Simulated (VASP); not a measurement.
Computed with PBE GGA, VASP's PBE PAW potentials (set 64) (plane waves; VASP).

Input for VASP

**KPOINTS**
```
Automatic mesh
0
Gamma
1 1 1
0 0 0
```

**INCAR**
```
ALGO=Fast
EDIFF=1E-5
EDIFFG=-0.03
ENCUT=400
GGA=PE
IBRION=2
ISIF=2
ISMEAR=0
ISPIN=2
ISYM=0
LASPH=.TRUE.
LCHARG=.FALSE.
LMAXMIX=4
LORBIT=10
LREAL=Auto
LWAVE=.TRUE.
MAGMOM=63*0.0159
NELECT=253.0
NELM=100
NELMIN=4
NSW=70
NUPDOWN=1
PREC=Normal
SIGMA=0.05
SYSTEM=C31GeSi31
```

POSCAR:
```
C31GeSi31
1
    8.7583314357     0.0000000000     0.0000000000
    0.0000000000     8.7583314357    -0.0000000000
   -0.0000000000    -0.0000000000     8.7583314357
Si C Ge
31 31 1
Direct
  0.5000000000   0.0000000000   0.0000000000
  0.7500000000   0.2500000000   0.0000000000
  0.7500000000   0.0000000000   0.2500000000
  0.0000000000   0.0000000000   0.0000000000
  0.2500000000   0.2500000000   0.0000000000
  0.5000000000   0.5000000000   0.0000000000
  0.7500000000   0.7500000000   0.0000000000
  0.2500000000   0.0000000000   0.2500000000
  0.5041670000   0.2445660000   0.2475920000
  0.7533150000   0.4995080000   0.2443460000
  0.5000000000   0.0000000000   0.5000000000
  0.7444380000   0.2453720000   0.5032600000
  0.7500000000   0.0000000000   0.7500000000
  0.0000000000   0.5000000000   0.0000000000
  0.2500000000   0.7500000000   0.0000000000
  0.0000000000   0.2500000000   0.2500000000
  0.2500000000   0.5000000000   0.2500000000
  0.5000000000   0.7500000000   0.2500000000
  0.0000000000   0.0000000000   0.5000000000
  0.2500000000   0.2500000000   0.5000000000
  0.7500000000   0.7500000000   0.5000000000
  0.2500000000   0.0000000000   0.7500000000
  0.5000000000   0.2500000000   0.7500000000
  0.7500000000   0.5000000000   0.7500000000
  0.0000000000   0.7500000000   0.2500000000
  0.0000000000   0.5000000000   0.5000000000
  0.2500000000   0.7500000000   0.5000000000
  0.0000000000   0.2500000000   0.7500000000
  0.2500000000   0.5000000000   0.7500000000
  0.5000000000   0.7500000000   0.7500000000
  0.0000000000   0.7500000000   0.7500000000
  0.6302250000   0.1277140000   0.1286260000
  0.8761070000   0.3703190000   0.1232250000
  0.8773360000   0.1260250000   0.3698390000
  0.1250000000   0.1250000000   0.1250000000
  0.3774010000   0.3711080000   0.1285640000
  0.6228030000   0.6197830000   0.1220020000
  0.8750000000   0.8750000000   0.1250000000
  0.3750130000   0.1238310000   0.3776140000
  0.8740750000   0.6230580000   0.3761940000
  0.6207690000   0.1252410000   0.6233710000
  0.8741630000   0.3715360000   0.6264230000
  0.8750000000   0.1250000000   0.8750000000
  0.1250000000   0.6250000000   0.1250000000
  0.3750000000   0.8750000000   0.1250000000
  0.1250000000   0.3750000000   0.3750000000
  0.3784970000   0.6293540000   0.3759960000
  0.6250000000   0.8750000000   0.3750000000
  0.1250000000   0.1250000000   0.6250000000
  0.3761950000   0.3713920000   0.6236390000
  0.6279980000   0.6224430000   0.6197830000
  0.8750000000   0.8750000000   0.6250000000
  0.3750000000   0.1250000000   0.8750000000
  0.6250000000   0.3750000000   0.8750000000
  0.8750000000   0.6250000000   0.8750000000
  0.1250000000   0.8750000000   0.3750000000
  0.1250000000   0.6250000000   0.6250000000
  0.3750000000   0.8750000000   0.6250000000
  0.1250000000   0.3750000000   0.8750000000
  0.3750000000   0.6250000000   0.8750000000
  0.6250000000   0.8750000000   0.8750000000
  0.1250000000   0.8750000000   0.8750000000
  0.4975170000   0.5023320000   0.4971770000
```

POTCAR, in this order: Si C Ge (PBE.64 set). Program: vasp_gam.

The run wrote:

File OSZICAR:
```
...
       N       E                     dE             d eps       ncg     rms          rms(c)
DAV:   1    -0.454619310407E+03   -0.95272E-01   -0.10571E+01   656   0.851E+00    0.869E-01
RMM:   2    -0.454630754387E+03   -0.11444E-01   -0.24294E-01   640   0.122E+00    0.430E-01
RMM:   3    -0.454628615296E+03    0.21391E-02   -0.38036E-02   643   0.462E-01    0.207E-01
RMM:   4    -0.454628771480E+03   -0.15618E-03   -0.90097E-03   650   0.201E-01    0.904E-02
RMM:   5    -0.454628866520E+03   -0.95040E-04   -0.14215E-03   671   0.840E-02    0.499E-02
RMM:   6    -0.454628893885E+03   -0.27365E-04   -0.29292E-04   657   0.383E-02    0.194E-02
RMM:   7    -0.454628898087E+03   -0.42018E-05   -0.56028E-05   531   0.170E-02
   4 F= -.45462890E+03 E0= -.45462824E+03  d E =-.104856E+00  mag=     1.0000
       N       E                     dE             d eps       ncg     rms          rms(c)
DAV:   1    -0.454629673602E+03   -0.77972E-03   -0.10192E-01   760   0.832E-01    0.840E-02
RMM:   2    -0.454629800627E+03   -0.12703E-03   -0.24098E-03   640   0.120E-01    0.425E-02
RMM:   3    -0.454629785169E+03    0.15458E-04   -0.38538E-04   645   0.461E-02    0.208E-02
RMM:   4    -0.454629787451E+03   -0.22815E-05   -0.91853E-05   638   0.203E-02
   5 F= -.45462979E+03 E0= -.45462926E+03  d E =-.105745E+00  mag=     1.0000
       N       E                     dE             d eps       ncg     rms          rms(c)
DAV:   1    -0.454666014441E+03   -0.36229E-01   -0.35623E+00   672   0.496E+00    0.524E-01
RMM:   2    -0.454669808138E+03   -0.37937E-02   -0.88227E-02   640   0.732E-01    0.245E-01
RMM:   3    -0.454669742222E+03    0.65916E-04   -0.15275E-02   645   0.293E-01    0.134E-01
RMM:   4    -0.454669827391E+03   -0.85169E-04   -0.30465E-03   662   0.121E-01    0.589E-02
RMM:   5    -0.454669867861E+03   -0.40471E-04   -0.51327E-04   668   0.526E-02    0.260E-02
RMM:   6    -0.454669878476E+03   -0.10615E-04   -0.10352E-04   636   0.238E-02    0.132E-02
RMM:   7    -0.454669879889E+03   -0.14128E-05   -0.20635E-05   401   0.110E-02
   6 F= -.45466988E+03 E0= -.45466954E+03  d E =-.400924E-01  mag=     1.0000
       N       E                     dE             d eps       ncg     rms          rms(c)
DAV:   1    -0.454670244051E+03   -0.36557E-03   -0.44503E-02   752   0.554E-01    0.593E-02
RMM:   2    -0.454670296648E+03   -0.52597E-04   -0.11193E-03   640   0.824E-02    0.276E-02
RMM:   3    -0.454670297051E+03   -0.40304E-06   -0.19630E-04   646   0.331E-02    0.156E-02
RMM:   4    -0.454670298514E+03   -0.14637E-05   -0.39169E-05   467   0.139E-02
   7 F= -.45467030E+03 E0= -.45466997E+03  d E =-.405111E-01  mag=     1.0000
       N       E                     dE             d eps       ncg     rms          rms(c)
DAV:   1    -0.454684656505E+03   -0.14359E-01   -0.17631E+00   656   0.350E+00    0.347E-01
RMM:   2    -0.454686388231E+03   -0.17317E-02   -0.36625E-02   640   0.474E-01    0.162E-01
RMM:   3    -0.454686361116E+03    0.27116E-04   -0.67096E-03   648   0.190E-01    0.886E-02
RMM:   4    -0.454686411075E+03   -0.49959E-04   -0.13426E-03   661   0.805E-02    0.403E-02
RMM:   5    -0.454686432048E+03   -0.20973E-04   -0.22096E-04   670   0.344E-02    0.171E-02
RMM:   6    -0.454686437069E+03   -0.50206E-05   -0.46308E-05   490   0.155E-02
   8 F= -.45468644E+03 E0= -.45468575E+03  d E =-.161386E-01  mag=     1.0000
       N       E                     dE             d eps       ncg     rms          rms(c)
DAV:   1    -0.454686585442E+03   -0.15339E-03   -0.22193E-02   736   0.393E-01    0.394E-02
RMM:   2    -0.454686610746E+03   -0.25304E-04   -0.48228E-04   640   0.545E-02    0.184E-02
RMM:   3    -0.454686611716E+03   -0.96974E-06   -0.90251E-05   648   0.219E-02    0.106E-02
RMM:   4    -0.454686612509E+03   -0.79296E-06   -0.16157E-05   390   0.928E-03
   9 F= -.45468661E+03 E0= -.45468587E+03  d E =-.163140E-01  mag=     1.0000
       N       E                     dE             d eps       ncg     rms          rms(c)
DAV:   1    -0.454691105837E+03   -0.44941E-02   -0.60712E-01   656   0.206E+00    0.199E-01
RMM:   2    -0.454691358635E+03   -0.25280E-03   -0.10460E-02   640   0.253E-01    0.903E-02
RMM:   3    -0.454691297700E+03    0.60935E-04   -0.21409E-03   645   0.104E-01    0.430E-02
RMM:   4    -0.454691324980E+03   -0.27280E-04   -0.44925E-04   669   0.441E-02    0.218E-02
RMM:   5    -0.454691329296E+03   -0.43158E-05   -0.64550E-05   572   0.188E-02
  10 F= -.45469133E+03 E0= -.45469065E+03  d E =-.471679E-02  mag=     1.0000
       N       E                     dE             d eps       ncg     rms          rms(c)
DAV:   1    -0.454691489198E+03   -0.16422E-03   -0.29206E-02   736   0.452E-01    0.441E-02
RMM:   2    -0.454691503891E+03   -0.14693E-04   -0.52849E-04   640   0.568E-02    0.201E-02
RMM:   3    -0.454691502870E+03    0.10201E-05   -0.11231E-04   646   0.237E-02    0.101E-02
RMM:   4    -0.454691504340E+03   -0.14695E-05   -0.21304E-05   405   0.101E-02
  11 F= -.45469150E+03 E0= -.45469084E+03  d E =-.489183E-02  mag=     1.0000
       N       E                     dE             d eps       ncg     rms          rms(c)
DAV:   1    -0.454694105511E+03   -0.26026E-02   -0.41724E-01   640   0.172E+00    0.155E-01
RMM:   2    -0.454694328093E+03   -0.22258E-03   -0.65687E-03   640   0.200E-01    0.720E-02
RMM:   3    -0.454694305575E+03    0.22518E-04   -0.13747E-03   648   0.825E-02    0.349E-02
RMM:   4    -0.454694324994E+03   -0.19419E-04   -0.30260E-04   675   0.354E-02    0.176E-02
RMM:   5    -0.454694328039E+03   -0.30447E-05   -0.39155E-05   458   0.145E-02
  12 F= -.45469433E+03 E0= -.45469378E+03  d E =-.282370E-02  mag=     1.0000
       N       E                     dE             d eps       ncg     rms          rms(c)
DAV:   1    -0.454694459673E+03   -0.13468E-03   -0.31739E-02   736   0.474E-01    0.430E-02
RMM:   2    -0.454694478262E+03   -0.18589E-04   -0.51917E-04   640   0.563E-02    0.200E-02
RMM:   3    -0.454694477728E+03    0.53434E-06   -0.11182E-04   649   0.234E-02    0.100E-02
RMM:   4    -0.454694479140E+03   -0.14117E-05   -0.22256E-05   410   0.101E-02
  13 F= -.45469448E+03 E0= -.45469396E+03  d E =-.297480E-02  mag=     1.0000
       N       E                     dE             d eps       ncg     rms          rms(c)
DAV:   1    -0.454695709532E+03   -0.12318E-02   -0.24314E-01   640   0.130E+00    0.120E-01
RMM:   2    -0.454695979051E+03   -0.26952E-03   -0.47681E-03   640   0.167E-01    0.578E-02
RMM:   3    -0.454695990720E+03   -0.11669E-04   -0.88044E-04   654   0.659E-02    0.313E-02
RMM:   4    -0.454695997021E+03   -0.63012E-05   -0.18513E-04   668   0.284E-02    0.130E-02
RMM:   5    -0.454695999438E+03   -0.24166E-05   -0.25999E-05   418   0.115E-02
  14 F= -.45469600E+03 E0= -.45469546E+03  d E =-.152030E-02  mag=     1.0000
       N       E                     dE             d eps       ncg     rms          rms(c)
DAV:   1    -0.454696030089E+03   -0.33068E-04   -0.66242E-03   736   0.214E-01    0.202E-02
RMM:   2    -0.454696038379E+03   -0.82895E-05   -0.13891E-04   640   0.286E-02    0.989E-03
RMM:   3    -0.454696039099E+03   -0.71988E-06   -0.26594E-05   432   0.114E-02    0.573E-03
RMM:   4    -0.454696039252E+03   -0.15366E-06   -0.46811E-06   382   0.466E-03
  15 F= -.45469604E+03 E0= -.45469550E+03  d E =-.156011E-02  mag=     1.0000
       N       E                     dE             d eps       ncg     rms          rms(c)
DAV:   1    -0.454696566205E+03   -0.52711E-03   -0.13166E-01   672   0.957E-01    0.917E-02
RMM:   2    -0.454696666511E+03   -0.10031E-03   -0.25119E-03   640   0.121E-01    0.418E-02
RMM:   3    -0.454696660029E+03    0.64820E-05   -0.47136E-04   650   0.476E-02    0.213E-02
RMM:   4    -0.454696663134E+03   -0.31045E-05   -0.10174E-04   648   0.205E-02    0.929E-03
RMM:   5    -0.454696664299E+03   -0.11656E-05   -0.13863E-05   394   0.853E-03
  16 F= -.45469666E+03 E0= -.45469607E+03  d E =-.625047E-03  mag=     1.0000
```

**OUTCAR**
```
------------------------ aborting loop because EDIFF is reached ----------------------------------------
  FORCE on cell =-STRESS in cart. coord.  units (eV):
  Direction    XX          YY          ZZ          XY          YZ          ZX
  --------------------------------------------------------------------------------------
  Total        7.5446116      6.3980222      7.5476852      1.9913818     -1.9664632      1.6472927
  in kB       17.9921615     15.2578099     17.9994914      4.7489871     -4.6895620      3.9284138
  external PRESSURE =      17.0831543 kB  Pullay stress =       0.0000000 kB
  volume of cell :      671.84
      direct lattice vectors                 reciprocal lattice vectors
     8.758331436  0.000000000  0.000000000     0.114176999  0.000000000  0.000000000
     0.000000000  8.758331436  0.000000000     0.000000000  0.114176999  0.000000000
     0.000000000  0.000000000  8.758331436     0.000000000  0.000000000  0.114176999
  FREE ENERGIE OF THE ION-ELECTRON SYSTEM (eV)
  ---------------------------------------------------
  free  energy   TOTEN  =      -454.6966642994 eV

  energy  without entropy=     -454.6954715726  energy(sigma->0) =     -454.69606794

 total charge

# of ion       s       p       d       tot
------------------------------------------
    1        0.697   0.960   0.000   1.657
    2        0.695   0.965   0.000   1.660
    3        0.695   0.966   0.000   1.661
    4        0.694   0.963   0.000   1.657
    5        0.696   0.957   0.000   1.653
    6        0.695   0.965   0.000   1.660
    7        0.696   0.958   0.000   1.654
    8        0.696   0.957   0.000   1.653
    9        0.732   0.914   0.000   1.646
   10        0.732   0.915   0.000   1.647
   11        0.695   0.966   0.000   1.661
   12        0.732   0.914   0.000   1.646
   13        0.696   0.957   0.000   1.653
   14        0.697   0.960   0.000   1.657
   15        0.694   0.964   0.000   1.657
   16        0.695   0.965   0.000   1.660
   17        0.696   0.971   0.000   1.668
   18        0.696   0.973   0.000   1.669
   19        0.697   0.960   0.000   1.657
   20        0.696   0.972   0.000   1.667
   21        0.696   0.973   0.000   1.669
   22        0.694   0.964   0.000   1.657
   23        0.696   0.972   0.000   1.668
   24        0.696   0.971   0.000   1.668
   25        0.696   0.958   0.000   1.654
   26        0.695   0.965   0.000   1.660
   27        0.696   0.959   0.000   1.655
   28        0.696   0.957   0.000   1.653
   29        0.696   0.959   0.000   1.655
   30        0.696   0.959   0.000   1.656
   31        0.694   0.964   0.000   1.657
   32        0.844   1.693   0.000   2.537
   33        0.849   1.677   0.000   2.526
   34        0.844   1.693   0.000   2.537
   35        0.839   1.716   0.000   2.555
   36        0.850   1.679   0.000   2.529
   37        0.844   1.696   0.000   2.540
   38        0.844   1.701   0.000   2.544
   39        0.844   1.695   0.000   2.540
   40        0.844   1.696   0.000   2.540
   41        0.844   1.696   0.000   2.540
   42        0.850   1.679   0.000   2.529
   43        0.839   1.716   0.000   2.555
   44        0.840   1.721   0.000   2.561
   45        0.844   1.707   0.000   2.551
   46        0.833   1.735   0.000   2.568
   47        0.847   1.672   0.000   2.519
   48        0.833   1.736   0.000   2.568
   49        0.840   1.721   0.000   2.561
   50        0.853   1.656   0.000   2.510
   51        0.847   1.672   0.000   2.519
   52        0.844   1.706   0.000   2.551
   53        0.840   1.722   0.000   2.561
   54        0.833   1.734   0.000   2.567
   55        0.840   1.721   0.000   2.560
   56        0.844   1.705   0.000   2.549
   57        0.838   1.715   0.000   2.554
   58        0.844   1.701   0.000   2.545
   59        0.845   1.705   0.000   2.549
   60        0.838   1.715   0.000   2.554
   61        0.844   1.705   0.000   2.550
   62        0.835   1.730   0.000   2.565
   63        1.080   1.255   0.159   2.494
--------------------------------------------------
tot         48.873  83.792   0.159 132.825

 magnetization (x)

# of ion       s       p       d       tot
------------------------------------------
    1        0.000   0.004   0.000   0.004
    2        0.000   0.004   0.000   0.004
    3        0.000   0.004   0.000   0.004
    4        0.000   0.003   0.000   0.003
    5        0.000   0.003   0.000   0.003
    6        0.000   0.004   0.000   0.004
    7        0.000   0.004   0.000   0.004
    8        0.000   0.004   0.000   0.004
    9       -0.000   0.003   0.000   0.003
   10       -0.000   0.003   0.000   0.003
   11        0.000   0.004   0.000   0.004
   12       -0.000   0.003   0.000   0.003
   13        0.000   0.004   0.000   0.004
   14       -0.000   0.003   0.000   0.003
   15        0.000   0.003   0.000   0.003
   16        0.000   0.004   0.000   0.004
   17        0.000   0.004   0.000   0.004
   18        0.000   0.004   0.000   0.004
...
```
(Selected blocks of OUTCAR.)

CONTCAR:
```
C31GeSi31
   1.00000000000000
     8.7583314357000006    0.0000000000000000    0.0000000000000000
     0.0000000000000000    8.7583314357000006    0.0000000000000000
     0.0000000000000000    0.0000000000000000    8.7583314357000006
  Si              C               Ge
    31    31     1
Direct
     0.4991670555069843    0.9986989863561198    0.9982365103126760
     0.7483136419198236    0.2500556763289345    0.9972801392456992
     0.7485581760170277    0.9983490302829594    0.2513891444085222
     0.0014851847398493    0.9994433554765069    0.9984601880182831
     0.2474046155232471    0.2471489575244316    0.9974262619823084
     0.5014062903473839    0.4998505995261162    0.9966103396278075
     0.7510116378206311    0.7511796165357630    0.9977172322263154
     0.2477367304956468    0.9985460101684420    0.2490671248027500
     0.4898998354081280    0.2407132261357311    0.2414320439363249
     0.7587111373260763    0.5106244448560078    0.2413410250739204
     0.5012167914467106    0.9977033767962629    0.4987709746416476
     0.7585520782601864    0.2406575365258977    0.5100617794145834
     0.7509250958004932    0.9985074980259494    0.7522757422988319
     0.0020751000420303    0.5018539000524018    0.9978789015944037
     0.2486902426950738    0.7498383578077691    0.9978941442591294
     0.0027539109002777    0.2500092486622702    0.2515837020337270
     0.2461754710946641    0.5002975392669438    0.2496009691314854
     0.5008309800697318    0.7528897512956610    0.2495256775101845
     0.0017543583536255    0.9986763162895890    0.5006968725675381
     0.2457232518407073    0.2480867318816905    0.4993033610230617
     0.7504601271065618    0.7529350597007671    0.4991502290671302
     0.2485885114427973    0.9987524063114490    0.7513240598823251
     0.5007067320678508    0.2480181282353650    0.7541921752125377
     0.7504267496196971    0.5003067769015803    0.7537751996535605
     0.0021874251630736    0.7511258992609976    0.2488853595939055
     0.0033390900819394    0.4997919917259602    0.4984876603087283
     0.2488917091622868    0.7501819328822191    0.4999446361750648
     0.0024141819900102    0.2471613829360561    0.7525901317626091
     0.2482297397060853    0.5009693654175206    0.7518286868064552
     0.5000684366084164    0.7502613458752436    0.7511600777146619
     0.0021471017701673    0.7498023232344633    0.7512207411578189
     0.6260021730073635    0.1258400332883990    0.1261348707206566
     0.8738743078801153    0.3734106278277825    0.1261175857039166
     0.8738568978284486    0.1257946302526458    0.3738965208484387
     0.1245065854981155    0.1247145601534366    0.1251887039363359
     0.3749302835843386    0.3762250438122825    0.1246275183018649
     0.6237281305782512    0.6250148288704271    0.1249474499255697
     0.8749149194751787    0.8753657970133027    0.1250213379259782
     0.3751385019299153    0.1246549843072760    0.3763817152469806
     0.8750446518403732    0.6250735583889580    0.3762461636186715
     0.6236419199815564    0.1246353235026881    0.6248229493675522
     0.8753153502052557    0.3762239495845983    0.6249882869794171
     0.8747294074136404    0.1247558305396908    0.8755140102654170
     0.1245113917573973    0.6251202702518388    0.1239771412065758
     0.3745887003938798    0.8751757374367404    0.1239907207626084
     0.1253118179157210    0.3748535601257695    0.3748980105892749
     0.3722528409964017    0.6280325502794297    0.3681691117901398
     0.6249891897400314    0.8747773629025642    0.3749598548306405
     0.1243554703433363    0.1234021025568568    0.6251989488004709
     0.3712491145257290    0.3674089406317156    0.6287893904278747
     0.6317764539558351    0.6280759661289312    0.6276695893147003
     0.8759974273387073    0.8751665407403705    0.6253901861113297
     0.3747105559692150    0.1234290002896763    0.8755637304016217
     0.6250829341448924    0.3749489996079309    0.8745996404896599
     0.8759882042003927    0.6251732630646861    0.8754153211923390
     0.1247157720395023    0.8748656922386265    0.3749640958200207
     0.1256058167949122    0.6245370038741717    0.6245702609935334
     0.3751724752469614    0.8743703011971169    0.6247976873615548
     0.1245207642246833    0.3746580415132286    0.8754058103007492
     0.3753990598028075    0.6246369225490257    0.8744009447095717
     0.6249265791862513    0.8749144055381163    0.8752835109479398
     0.1250953176570316    0.8744623832456806    0.8748485383393271
     0.5032345942165892    0.4964270160089668    0.4967603013252569
```

At this cut-off the stress carries a Pulay error, which pulls relaxed volumes low. The cell is charged, with a uniform compensating background. The supercell is sampled at Γ alone, which is coarse: total energies, pressure and levels can be off, energies of defects by several tenths of an eV.

The cell is a supercell with a defect, built from SiC (zinc blende): Ge_Si-vac_C, charge -1. That is the charge of the whole cell: the total moment was fixed at 1 μB, and the spin spreads almost evenly over the host's atoms instead of gathering on the silicon atoms beside the vacancy. The unpaired electron thus sits in a band-like state of the host, and the energy and geometry aren't those of a defect that binds it. Other starting distortions or moments weren't tried here, so a lower, localised state may exist.
